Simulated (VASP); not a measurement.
Output of a VASP run:

**OSZICAR**
```
       N       E                     dE             d eps       ncg     rms          rms(c)
DAV:   1     0.217467463394E+03    0.21747E+03   -0.14031E+04  1976   0.134E+03
DAV:   2    -0.995775028305E+01   -0.22743E+03   -0.22533E+03  2184   0.424E+02
DAV:   3    -0.194656297178E+02   -0.95079E+01   -0.94238E+01  3288   0.746E+01
DAV:   4    -0.197493983905E+02   -0.28377E+00   -0.28337E+00  2276   0.902E+00
DAV:   5    -0.197536738909E+02   -0.42755E-02   -0.42746E-02  2677   0.100E+00    0.151E+01
DAV:   6    -0.188586587779E+02    0.89502E+00   -0.15806E+00  2171   0.112E+01    0.599E+00
DAV:   7    -0.187159424898E+02    0.14272E+00   -0.86535E-01  2438   0.806E+00    0.113E+00
DAV:   8    -0.187107635697E+02    0.51789E-02   -0.14223E-01  2685   0.238E+00    0.900E-01
DAV:   9    -0.187100443343E+02    0.71924E-03   -0.38314E-02  2128   0.159E+00    0.284E-01
DAV:  10    -0.187094347508E+02    0.60958E-03   -0.31864E-03  2059   0.458E-01    0.209E-02
DAV:  11    -0.187094304173E+02    0.43335E-05   -0.89700E-05  2612   0.703E-02    0.184E-02
DAV:  12    -0.187094323520E+02   -0.19348E-05   -0.77549E-06  2176   0.293E-02    0.243E-03
DAV:  13    -0.187094324230E+02   -0.71002E-07   -0.21222E-07  1033   0.471E-03
   1 F= -.18709432E+02 E0= -.18710336E+02  d E =-.187094E+02
       N       E                     dE             d eps       ncg     rms          rms(c)
DAV:   1    -0.228762916791E+02   -0.41669E+01   -0.79572E+01  1904   0.971E+01    0.229E+01
DAV:   2    -0.229734113692E+02   -0.97120E-01   -0.10069E+02  1930   0.634E+01    0.132E+01
DAV:   3    -0.187689514601E+02    0.42045E+01   -0.18867E+01  2037   0.318E+01    0.432E+00
DAV:   4    -0.186385565518E+02    0.13039E+00   -0.16607E+00  2419   0.785E+00    0.253E+00
DAV:   5    -0.186564934387E+02   -0.17937E-01   -0.34546E-01  2345   0.404E+00    0.199E+00
DAV:   6    -0.186589790541E+02   -0.24856E-02   -0.78807E-02  2813   0.156E+00    0.604E-01
DAV:   7    -0.186620360436E+02   -0.30570E-02   -0.12882E-02  2889   0.617E-01    0.957E-02
DAV:   8    -0.186620127493E+02    0.23294E-04   -0.24956E-04  2128   0.125E-01    0.316E-02
DAV:   9    -0.186620123232E+02    0.42611E-06   -0.30345E-05  2102   0.448E-02    0.656E-03
DAV:  10    -0.186620117974E+02    0.52581E-06   -0.96036E-07  1041   0.844E-03
   2 F= -.18662012E+02 E0= -.18662467E+02  d E =0.474206E-01
       N       E                     dE             d eps       ncg     rms          rms(c)
DAV:   1    -0.204190818164E+02   -0.17571E+01   -0.34025E+01  1904   0.665E+01    0.110E+01
DAV:   2    -0.203572492738E+02    0.61833E-01   -0.34039E+01  2302   0.374E+01    0.107E+01
DAV:   3    -0.187857219622E+02    0.15715E+01   -0.15727E+01  2258   0.209E+01    0.278E+00
DAV:   4    -0.187141504962E+02    0.71571E-01   -0.66949E-01  2356   0.651E+00    0.128E+00
DAV:   5    -0.187215521103E+02   -0.74016E-02   -0.19618E-02  2578   0.946E-01    0.731E-01
DAV:   6    -0.187269254139E+02   -0.53733E-02   -0.13014E-02  2615   0.547E-01    0.141E-01
DAV:   7    -0.187271293451E+02   -0.20393E-03   -0.52463E-04  2176   0.205E-01    0.417E-02
DAV:   8    -0.187271375078E+02   -0.81627E-05   -0.74713E-05  2540   0.642E-02    0.950E-03
DAV:   9    -0.187271368980E+02    0.60975E-06   -0.44189E-06  2057   0.157E-02
   3 F= -.18727137E+02 E0= -.18728057E+02  d E =-.177045E-01
```

File OUTCAR:
```
------------------------ aborting loop because EDIFF is reached ----------------------------------------
  FORCE on cell =-STRESS in cart. coord.  units (eV):
  Direction    XX          YY          ZZ          XY          YZ          ZX
  --------------------------------------------------------------------------------------
  Total       -0.0193992     -0.0193992     -0.0193992     -0.0000000     -0.0000000     -0.0000000
  in kB       -0.9048246     -0.9048246     -0.9048246     -0.0000000     -0.0000000     -0.0000000
  external PRESSURE =      -0.9048246 kB  Pullay stress =       0.0000000 kB
  volume of cell :       34.35
      direct lattice vectors                 reciprocal lattice vectors
     3.250699348  0.000000000 -0.000000000     0.307626111 -0.000000000  0.000000000
     0.000000000  3.250699348  0.000000000    -0.000000000  0.307626111 -0.000000000
    -0.000000000  0.000000000  3.250699348     0.000000000 -0.000000000  0.307626111
  FREE ENERGIE OF THE ION-ELECTRON SYSTEM (eV)
  ---------------------------------------------------
  free  energy   TOTEN  =       -18.7271368980 eV

  energy  without entropy=      -18.7298976998  energy(sigma->0) =      -18.72805717

 reached required accuracy - stopping structural energy minimisation
```
(Selected blocks of OUTCAR.)

### POSCAR
```
ZrRh
1
    3.2827200000     0.0000000000     0.0000000000
    0.0000000000     3.2827200000     0.0000000000
    0.0000000000     0.0000000000     3.2827200000
Zr Rh
1 1
Direct
  0.5000000000   0.5000000000   0.5000000000
  0.0000000000   0.0000000000   0.0000000000
```

Task: Reconstruct the remaining input files.

Result: This is not unique; one that fits is the input of the run itself, PBEsol GGA, plane waves, VASP's PBE PAW potentials (set 64).

**INCAR**
```
! general
SYSTEM  = ZrRh
PREC    = Accurate
ENCUT   = 400
LREAL   = .FALSE.
LASPH   = .TRUE.

! electronic loop
EDIFF   = 1E-6
NELM    = 100
ALGO    = Normal
LMAXMIX = 4

! smearing
ISMEAR  = 1
SIGMA   = 0.1

! functional
GGA     = PS

! ions
IBRION  = 2
NSW     = 60
ISIF    = 3
EDIFFG  = -0.01

! output
LWAVE   = .FALSE.
LCHARG  = .FALSE.
```

**KPOINTS**
```
Automatic mesh
0
Gamma
10 10 10
0 0 0
```

POTCAR, in this order: Zr_sv Rh_pv (PBE.64 set). Program: vasp_std.

Energy and stress use the plane-wave basis of the starting cell.

The structure comes from a computed database's ZrRh entry (Pm-3m); how it stands against other phases isn't given here. This run relaxes it. Symmetry was kept, so distortions that lower it aren't found. The electron count is odd and the run is not spin-polarised, which forces a metal.
